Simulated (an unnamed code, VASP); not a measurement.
**PtSe2: VASP beside the unnamed code**

Aim: how closely do two programs agree when they are given the same cell, functional and k mesh? The cell is taken from a series of runs on this material, whose earlier steps may have relaxed, scaled, displaced or heated it; both programs get it as it stands.

Program: the unnamed code. Level of theory: plane waves, with VASP 6.6.1 beside it; PBE. Results are calculated unless marked as measured.

**1. Starting point**

The cell holds 3 atoms: 1 Pt and 2 Se. Its edges and angles: a = 3.640 Å, b = 3.640 Å, c = 30.460 Å, α = 90.0°, β = 90.0°, γ = 120.0°. Vacuum lies along c.

**2. The unnamed code: zone-centre phonons, PBE**

The unnamed code runs on its default PAW (the set named soft_2) files.

Second derivatives magnify differences that forces hide, and they need a tight electronic threshold.

Input file input.yaml:

```yaml
crystal:
  lattice:
    - [3.6403644546, 0.0, 0.0]
    - [-1.8201822273, 3.1526480967, 0.0]
    - [0.0, 0.0, 30.46]
  atoms:
    - { symbol: Pt, position: [0.3333333333, 0.6666666667, 0.3282994091], spin: 1.0 }
    - { symbol: Se, position: [0.6666666667, 0.3333333333, 0.3765500768] }
    - { symbol: Se, position: [0.6666666667, 0.3333333333, 0.2800487414] }
  periodic: [true, true, false]
kpoints:
  mp_grid: { grid: [18, 18, 1] }
hamiltonian:
  xc: pbe
scf:
  occupations: { method: gaussian, width: 0.05 }
output:
  eigenvalues: true
  populations: true
magnetization:
  spin_polarized: true
phonons:
  method: dfpt
```

On the command line:

```sh
> dft run input.yaml --threads 4 --pin off --max-ram 14336MiB --backend cpu --events-out ev --progress --plain --runs-dir out
```

Numbers of over 12 decimals in the logs are rounded to 6 here.

Log:

```text
Warning: crystal.symmetry: narrowed to the stabiliser of the run's FFT grids — unitary ops 12 → 6. A phonons.method: dfpt run fills in the rows of the dynamical matrix that it does not solve by its symmetry operations, which is exact only for operations that map its FFT grids onto themselves: filled in by any other, the frequencies could depend on the order in which like atoms are typed, or, by more than the grids' own error, on where the crystal sits among the grids' points. Excluded: 6 operations. The run can therefore solve more perturbations, solve them on more k-points, or both, and cost more. [rest of the remark cut]
Engine: dft, aarch64-unknown-linux-gnu
Pseudopotentials: kind: paw
Pseudopotential: Pt, paw, valence charge 18, recommended cutoff 420 eV (normal), Pt.paw
Pseudopotential: Se, paw, valence charge 16, recommended cutoff 420 eV (normal), Se.paw
Functional definition: PBE
  parameter kappa = 0.804
  parameter beta = 0.066725
  exchange = pbe_x(kappa = kappa, mu = beta*pi^2/3)
  correlation = pbe_c(beta = beta)
Crystal: 3 atoms, lattice volume = 349.583 Å³
Basis set: ecut = 420 eV, 6773 PW (Γ), exchange–correlation on 50×50×432 points (8 copies of the dense FFT grid, shifted against one another)
Bands: 31, of which v1, the nominal top of the filled ones, is band 25 counted from 1 (24 counted from 0)
Symmetry: 12 space group operations
Space group: P-6m2 (ITA 187), of the structure as read, at distance tolerance 7.0e-5 Å
Magnetic group: BNS 187.209 (UNI 1439), of the structure as read, at distance tolerance 7.0e-5 Å
k-points: 37 of 324 (time reversal used)
Non-local potential: Pt, projectors of the file, l = 0: 3, l = 1: 2, l = 2: 2, l = 3: 1
Non-local potential: Se, projectors of the file, l = 0: 2, l = 1: 2, l = 2: 3, l = 3: 1
PAW form: soft (Blöchl's): semilocal exchange-correlation on the pseudo side does not see the compensation charge
PAW one-centre angular grid: Pt, 590 points (default); XC on 64 Gauss nodes
PAW one-centre angular grid: Se, 590 points (default); XC on 64 Gauss nodes
Initial density: superposition of atomic densities (neutral atoms: chi_scale 0, normalization atom)
Starting moments: Σ|m| = 1 μB on 1 of 3 sites
Initial wavefunctions: pseudopotential atomic-orbital guess
Functional: x = pbe(κ = 0.804, μ = 0.219515), c = pbe(β = 0.066725)
SCF 1 converged in 10 iterations: F = -23460.992674 eV  dr2 = 4.31e-10
  greatest PAW one-centre occupation: 1.000 electrons in one spin orbital (limit 2), on the Pt atom at site 0 (counted from 0), in its partial waves of l = 0
Bands: 30, of which v1, the nominal top of the filled ones, is band 25 counted from 1 (24 counted from 0)
k-points: 91 of 324 (irreducible under 2 space group operations, time reversal used)
Initial density: read from a saved state, or passed on in memory by an earlier SCF of this step, an earlier step, the calling program or the single point that the run made first
Stability of the state it starts from, as read at its close in the collinear treatment: not read negative (Ritz values of 1 − χ₀K, real part plus size of imaginary part, from 0.90 to 0.91, by its mixing steps under the symmetry group of the SCF that read it); its run was given moments
iter 1 solved again at ethr=2.38e-7 eV; its pass at ethr=3.10e-3 eV (dr2=1.19e-4 eV) is discarded
SCF iter   1: F=—  HF=-23460.992577 eV  |F-HF|=—  |Δ(HF+E_count)|=         —  Δρ=6.12e-7 (↑6.12e-7 ↓6.12e-7)  dr2=4.91e-9  dr2_m=0.00e0  M=0.000 μB ∫|m|=0.000 μB  β_m=0.30  ethr=2.38e-7  ⟨swp⟩=6.3  Hψ=28121  notcnv=0
eigensolver tolerance schedule: the retry pair's looser diagonalisation over-reported the residual by 24255.66 of it (diagonalisation noise at an unbounded share of the residual, at the tolerance the schedule requests for it); recorded, not acted on — ethr = c·dr2/N_el stays at c = 1.0e-1
preconditioner: auto → LDOS  [metal: Δε(μ)=0.025 eV  Ē_g=8.864 eV  σ=0.050 eV  W_gap=0.27  n_scr=18 (ndim 8)  ℏωp=9.3 eV  f_vac=0.781  D(μ)=3.44/eV (n_scr^D=12)]
spin=Collinear: LDOS preconditioning applied to the charge; magnetization (m = ρ↑ − ρ↓) channel mixes plain (no charge-response kernel on spin).
SCF iter   2: F=—  HF=-23460.992674 eV  |F-HF|=—  |Δ(HF+E_count)|=   9.70e-5  Δρ=2.40e-7 (↑2.40e-7 ↓2.40e-7)  dr2=8.02e-10  dr2_m=0.00e0  M=0.000 μB ∫|m|=0.000 μB  β_m=0.27  ethr=9.83e-12  ⟨swp⟩=6.1  Hψ=10146  notcnv=0
SCF iter   3: F=—  HF=-23460.992674 eV  |F-HF|=—  |Δ(HF+E_count)|=  1.96e-10  Δρ=1.71e-7 (↑1.71e-7 ↓1.71e-7)  dr2=4.45e-10  dr2_m=0.00e0  M=0.000 μB ∫|m|=0.000 μB  β_m=0.64  ethr=1.60e-12  ⟨swp⟩=2.0  Hψ=3584  notcnv=0
SCF iter   4: F=—  HF=-23460.992674 eV  |F-HF|=—  |Δ(HF+E_count)|=  7.82e-10  Δρ=5.53e-8 (↑5.53e-8 ↓5.53e-8)  dr2=3.82e-11  dr2_m=0.00e0  M=0.000 μB ∫|m|=0.000 μB  β_m=0.82  ethr=1.00e-12  ⟨swp⟩=2.8  Hψ=5550  notcnv=0
SCF iter   5: F=—  HF=-23460.992674 eV  |F-HF|=—  |Δ(HF+E_count)|=  4.87e-10  Δρ=3.11e-8 (↑3.11e-8 ↓3.11e-8)  dr2=1.09e-11  dr2_m=0.00e0  M=0.000 μB ∫|m|=0.000 μB  β_m=0.80  ethr=1.00e-12  ⟨swp⟩=13.5  Hψ=17847  notcnv=0
SCF iter   6: F=-23460.992674 eV  HF=-23460.992674 eV  |F-HF|=7.28e-12  |Δ(HF+E_count)|=  3.64e-12  Δρ=2.81e-8 (↑2.81e-8 ↓2.81e-8)  dr2=9.46e-12  dr2_m=0.00e0  M=0.000 μB ∫|m|=0.000 μB  ethr=1.00e-12  ⟨swp⟩=5.2  Hψ=10330  notcnv=0
SCF 2 converged in 6 iterations: F = -23460.992674 eV  dr2 = 9.46e-12
DFPT response loops at Γ: preconditioner auto → none (partly filled bands, converged f_vac=0.781); β = 0.30; Broyden in place of MSR1
SCF converged after 6 iterations
Magnetization: 0.0000 μB (25.0000 up, 25.0000 down)
Absolute magnetization: 0.0000 μB (∫|ρ↑−ρ↓|)
Spin contamination: 0.0000 ħ² per cell (⟨S²⟩ above its minimum at these occupations)
Per-site moments (μB) at R_I (Å): [(0.0, 1.057922), (0.0, 1.057922), (0.0, 1.057922)]
Free energy (F): -23460.992674 eV
Harris-Foulkes:  -23460.992674 eV  (|F-HF|=7.28e-12)
Internal energy: -23460.988372 eV  (E = F + TS)
E sigma→0 (E₀):  -23460.990523 eV
Entropy (-TS):   -0.004303 eV (-1.434 meV/atom)
Fermi energy:    -4.719727 eV
--- Per-component energies (eV) ---
  E_band       = -1843.111307
  E_kinetic    = 871.252696
  E_local      = -128134.382673  (includes V_loc(G=0)·N_el)
  E_nonlocal   = -988.365151
  E_hartree    = 63379.823849
  E_xc         = -468.026311
  E_vxc        = -496.272429  (∫ρ·V_xc dr)
  E_paw        = -13278.952646  (= ΣΔE_a)
  E_vpaw       = 145.009258  (= ΣTr[D̂ρ^β])
  E_aug_tail   = -0.000996  (compensation charges beyond the density's cutoff)
  E_ewald      = 55157.662862
  E_smearing   = -0.004303  (= −TS)
  E_closure    = -0.000000  (closes the sum)
  Σ components = -23460.992674   (vs F -23460.992674, Δ=0.00e0)
--- Band table (eV; the first three rows and the last of 182) ---
  k-point 0 ↑: bands = [... 21 lower, -7.2056, -6.1862, -4.1311, -4.1311, -3.9053, -3.9053, -2.0966, -0.4043, ... 1 higher]
  k-point 1 ↑: bands = [... 21 lower, -7.2407, -6.1448, -4.2686, -4.1006, -4.0873, -3.9771, -1.8730 (-1.8730°), -0.3487, ... 1 higher]
  k-point 2 ↑: bands = [... 21 lower, -7.3464, -6.0544, -4.5820, -4.4661, -4.1780, -4.0159, -1.3873 (-1.3873°), -0.2049, ... 1 higher]
  k-point 90 ↓: bands = [... 21 lower, -8.0726, -7.3538, -7.0902, -5.5918, -4.3227, -3.4788, -0.4442, 1.3449, ... 1 higher]
  ° read free of the cell's end (the report's vacuum.weakly_bound_levels)
--- Phonons (Γ-DFPT): 6 representative perturbations + reference, on 91 of 324 k-points (Σ response iterations 25) ---
  ASR residual: 2.732e-4 → 0.000e0 eV/Å²; symmetrization residual: 1.220e-5 eV/Å²
  The last average, over the group as it would stand without the narrowing to the FFT grids, took up to 2.384e-6 eV/Å² of the zone centre's force constants
  ASR residual per site (eV/Å²): 2.73e-4 4.21e-5 3.63e-5
  Γ frequencies (cm⁻¹): 0.00 0.00 0.00 102.07 102.07 113.31 113.31 114.99 186.90
  non-analytic LO–TO correction: not included (Born effective charges unavailable; polar crystals: no LO–TO splitting at Γ)
--- Löwdin populations: 3 sites ---
  site symbol       q [e]    m [muB]
     0     Pt     17.5051     0.0000
     1     Se     16.1343     0.0000
     2     Se     16.1343     0.0000
  spilling = 0.004526 (of n_electrons = 50.000000)
```

The job ended after 7 min (4 threads of Arm Neoverse V1, shared host; peak memory 4.2 GiB).

(Part 1 of 2 ends here.)

[Lines on the potential files, build, host, timing and source positions are cut from VASP's logs without a mark.]

[Logs are printed without paths, hosts, clocks, repeated set-up lines and the standing remarks that a program may print on its own settings, such as how far it seeks lower states.]

[Hosts, paths, dates, database ids (printed as entryN), source tags and the programs' standing remarks are cut or masked in the printed files.]

[VASP runs that did not converge can be left out without a line of their own.]
